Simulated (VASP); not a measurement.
# Al3Cu2 in VASP: a series of runs, part 2 of 2

VASP 6.6.1. The steps go on from the part before.

**4. Single point, PBEsol**

Input file INCAR:

```
  ALGO = Normal
  EDIFF = 1E-6
  ENCUT = 520
  GGA = PS
  ISIF = 2
  ISMEAR = -1
  ISYM = 0
  LASPH = True
  LCHARG = False
  LREAL = Auto
  LWAVE = False
  NBANDS = 78
  NELM = 100
  PREC = Accurate
  SIGMA = 0.1482
```

Input file KPOINTS:

```
Automatic mesh
0
Gamma
  1 1 1
  0.25 0.25 0.25
```

Input file POSCAR:

```
Al3Cu2
1.0
    6.8921920000     -0.1854640000     -0.0600550000
   -0.1854640000      6.9738980000      0.0067840000
   -0.0600550000      0.0067840000      7.0022850000
Al Cu
12 8
Direct
    0.5869382564      0.1535806754      0.8642322736
    0.2144969053      0.8880920069      0.5581343512
   -0.0010592152      0.9846963744      0.9324112356
    0.5227594526      0.7366434943      0.3511892089
   -0.0757582871      0.4895630401      0.9377740467
    0.6287706112      0.4643591523      0.6759948512
   -0.1094452209      0.1123859552      0.5664303639
    0.6569334510      0.6849021907      0.9946178657
    0.2162272333      0.4079280001      0.4838006655
    0.1272600811      0.6086266066      1.2367760926
    0.4036197318      0.3582967442      0.0812178736
    0.2547299191      0.6317907097      0.8374503090
    0.9082444025      0.8837988376      0.2890173602
   -0.1099866837      0.1928993838      0.1632964269
    0.1964683992      1.0722424039      0.2730924002
    0.8563414810      0.7988016288      0.6962610801
    0.2053473333      0.2358476074      0.7916244689
    0.4765815705      0.8239277338      0.7452460990
    0.8087235792      0.5210151914      0.3308237707
    0.5337739201      0.2465495569      0.3538302426
```

Potentials or basis: VASP PAW PBE potentials, release 64 (Al, Cu).

Launch:

```sh
> cat potpaw_PBE.64/Al/POTCAR potpaw_PBE.64/Cu/POTCAR > POTCAR
> mpirun -np 1 vasp_std > vasp.out
```

OUTCAR:

```text
EDIFF = 1E-6
   ENCUT = 520
   GGA = PS
   ISIF = 2
   ISMEAR = -1
   ISYM = 0
   LASPH = True
   LREAL = Auto
   NELM = 100
   PREC = Accurate

 ion  position               nearest neighbor table
   1  0.587  0.154  0.864-  11 2.49  18 2.52   6 2.54  17 2.76  14 2.94   7 3.01   3 3.16   5 3.25

   2  0.214  0.888  0.558-  18 2.28  15 2.38  12 2.67  16 2.71   7 2.80  13 2.80   4 2.84  17 2.93
                            10 3.01   3 3.13
   3  0.999  0.985  0.932-  16 2.28  14 2.34  17 2.42  13 2.67  15 2.78   7 2.81   8 3.10   2 3.13
[... 280 lines left out ...]
  Total       -5.3055612     -4.2380342     -2.8655830     -9.3238067    -17.6773865    -11.4441520
  in kB      -25.2762572    -20.1904454    -13.6519421    -44.4196057    -84.2169477    -54.5211563
  external PRESSURE =     -19.7062149 kB  Pullay stress =       0.0000000 kB

 VOLUME and BASIS-vectors are now :
 -----------------------------------------------------------------------------
  energy-cutoff  :      520.00
  volume of cell :      336.30
      direct lattice vectors                 reciprocal lattice vectors
     6.892192000 -0.185464000 -0.060055000     0.145206421  0.003860415  0.001241621
    -0.185464000  6.973898000  0.006784000     0.003860415  0.143494598 -0.000105913
    -0.060055000  0.006784000  7.002285000     0.001241621 -0.000105913  0.142821277

 POSITION                                       TOTAL-FORCE (eV/Angst)
 -----------------------------------------------------------------------------------
      3.96491      0.96806      6.01739         0.817194     -1.400052      0.048040
      1.28013      6.15747      3.90136        -0.825585      0.356518     -0.527907
      6.64627      6.68823      6.47570         0.444199     -0.399707      1.015220
      3.44525      5.04271      2.43273        -0.005685      0.394428      0.523258
      6.22294      3.24911      6.51438         1.099653     -1.672035     -0.125555
      4.20689      3.12636      4.69890        -0.250452      0.477181     -1.691541
[... 12 lines left out ...]
      5.45738      3.48576      2.27149        -0.743509     -0.492936      0.071865
      3.61190      1.62282      2.44724         0.795968     -0.558534      1.127036
 -----------------------------------------------------------------------------------
    total drift:                               -0.002832      0.004651      0.009032

  FREE ENERGIE OF THE ION-ELECTRON SYSTEM (eV)
  ---------------------------------------------------
  free  energy   TOTEN  =       -78.5195650693 eV

  energy  without entropy=      -77.8246187799  energy(sigma->0) =      -78.17209192
```

stdout:

```text
POSCAR found type information on POSCAR AlCu
 POSCAR found :  2 types and      20 ions
 scaLAPACK will be used
 -----------------------------------------------------------------------------
|                                                                             |
|                                                                             |
|     You enforced a specific xc type in the INCAR file but a different       |
|     I HOPE YOU KNOW WHAT YOU ARE DOING!                                     |
|                                                                             |
 -----------------------------------------------------------------------------

 LDA part: xc-table for (Slater+PW92), standard interpolation
 POSCAR, INCAR and KPOINTS ok, starting setup
 FFT: planning ... GRIDC
 FFT: planning ... GRID_SOFT
 FFT: planning ... GRID
 WAVECAR not read
 entering main loop
```

It took 2.6 min on 1 thread of Intel Xeon 8259CL, shared host; peak memory 0.37 GiB.

Results:

```
Free energy   : -78.5196 eV
Pressure      : -2.0 GPa
Largest force : 3.283 eV/Å
```

Forces on the atoms (eV/Å):
```
Al   0.817 -1.400  0.048
Al  -0.826  0.357 -0.528
Al   0.444 -0.400  1.015
Al  -0.006  0.394  0.523
Al   1.100 -1.672 -0.126
Al  -0.250  0.477 -1.692
Al  -0.434  1.516 -0.904
Al  -1.039  1.578  1.270
Al   0.542 -1.863  1.216
Al   0.437  2.006 -1.870
Al  -0.946  0.491  0.404
Al  -1.590 -1.537  1.257
Cu  -0.659 -1.101  0.357
Cu  -1.161  1.278  0.565
Cu   1.018  0.458 -0.391
Cu  -0.336 -1.501 -0.765
Cu   0.173  0.474 -0.379
Cu   2.663  1.497 -1.203
Cu  -0.744 -0.493  0.072
Cu   0.796 -0.559  1.127
```

Levels at points of the mesh, in eV from the Fermi level:
| k point | band 60 | band 61 | band 62 | band 63 | band 64 | band 65 |
| --- | --- | --- | --- | --- | --- | --- |
| (0.25, 0.25, 0.25) | -0.73 | -0.31 | -0.03 | 0.07 | 0.26 | 0.49 |

Caveat: the k points lie up to 0.91 Å⁻¹ apart; the atoms stand as in a frame of molecular dynamics; the PAW data sets were made with another functional, which shifts forces and pressure a little.

**5. Single point, PBEsol**

Edit INCAR of step 4 so:

```diff
@@ -1,3 +1,3 @@
   ALGO = Normal
-  EDIFF = 1E-6
+  EDIFF = 1E-7
   ENCUT = 520
@@ -14,2 +14,2 @@
   PREC = Accurate
-  SIGMA = 0.1482
+  SIGMA = 0.1069
```

KPOINTS is that of step 4.

Input file POSCAR:

```
Al3Cu2
1.0
    6.8921920000     -0.1854640000     -0.0600550000
   -0.1854640000      6.9738980000      0.0067840000
   -0.0600550000      0.0067840000      7.0022850000
Al Cu
12 8
Direct
    0.5352694140      0.1039085861      0.8667932952
    0.1726594233      0.9662868824      0.5994915619
    1.0489529772      1.0219190520      0.9309819826
    0.4555676028      0.8386187953      0.3918706426
    0.8452486795      0.3671866268      0.9388441652
    0.6087793187      0.5147304091      0.6378651127
    0.8688048571      0.2006937087      0.6071006207
    0.7376426291      0.8143423657      1.0425349196
    0.1785990629      0.3595963132      0.4598594981
    0.1459821390      0.6701226119      0.1996887938
    0.3742445200      0.3511567061      0.0792799790
    0.2216493147      0.6276733009      0.8178641706
    0.8568134325      0.8704116012      0.3778480965
    0.8962080664      0.2050891402      0.2446326379
    0.2433857754      0.0134103366      0.2342246220
    0.9039128113      0.7851248164      0.6991300978
    0.2765549076      0.2752697070      0.7853950639
    0.5283217599      0.8266623818      0.7082157161
    0.7283122551      0.5190723408      0.2793550114
    0.5191240764      0.2384612259      0.4527655295
```

Launch:

```sh
> cat potpaw_PBE.64/Al/POTCAR potpaw_PBE.64/Cu/POTCAR > POTCAR
> mpirun -np 1 vasp_std > vasp.out
```

Wall time 2.9 min (1 thread of Intel Xeon 8259CL, shared host); peak memory 0.37 GiB.

The run converged. Its results:

```
Free energy   : -80.0480 eV
Pressure      : -3.5 GPa
Largest force : 2.898 eV/Å
```

Forces on the atoms (eV/Å):
```
Al   0.730  0.221  0.856
Al   1.271 -0.114 -1.110
Al   0.017  0.100  1.166
Al   1.926 -0.975 -1.200
Al  -0.055  1.140  0.803
Al   0.074 -0.119 -0.213
Al  -1.006 -0.307 -0.441
Al  -0.464 -0.514  0.263
Al   0.495  0.564 -1.405
Al  -0.700 -0.575  0.011
Al   0.475  0.654  2.783
Al   0.122  0.414 -0.108
Cu  -0.173 -0.083 -0.440
Cu  -0.180 -0.209  0.006
Cu  -0.749  1.424  0.096
Cu  -0.848 -0.688  1.258
Cu  -0.953  0.312 -2.061
Cu   0.084 -0.599  0.754
Cu   0.033 -0.026 -0.222
Cu  -0.103 -0.620 -0.796
```

Stress tensor (GPa, compression positive):
```
-6.67 -6.55 -4.49
-6.55 -2.06 -2.85
-4.49 -2.85 -1.83
```

Levels at points of the mesh, in eV from the Fermi level:
```csv
k point,band 58,band 59,band 60,band 61,band 62,band 63,band 64,band 65,band 66,band 67
"(0.25, 0.25, 0.25)",-1.40,-1.20,-0.99,-0.35,-0.08,0.11,0.26,0.47,0.69,1.14
```

Caveat: the k points lie up to 0.91 Å⁻¹ apart; the atoms stand as in a frame of molecular dynamics; the PAW data sets were made with another functional, which shifts forces and pressure a little.

**6. Summary**

```tsv
cell	smearing	pressure (GPa)	largest force (eV/Å)
as given, atomic positions A	fermi-dirac 0.1482 eV	-1.4	2.18
as given, atomic positions B	fermi-dirac 0.1482 eV	-2.6	2.75
as given, atomic positions C	fermi-dirac 0.1482 eV	-2.0	3.28
as given, atomic positions D	fermi-dirac 0.1069 eV	-3.5	2.90
```

Alike in all rows: task single point; level PBEsol; potentials or basis VASP PAW PBE potentials, release 64 (Al, Cu); no spin polarisation; k mesh 1 × 1 × 1, shifted; cutoff (eV) 520.

Caveats: all runs use coarse meshes; the atoms stand as in a frame of molecular dynamics; the PAW data sets were made with another functional, which shifts forces and pressure a little.

Total energies depend on the potentials used, so only differences within one code and one set of settings carry meaning.
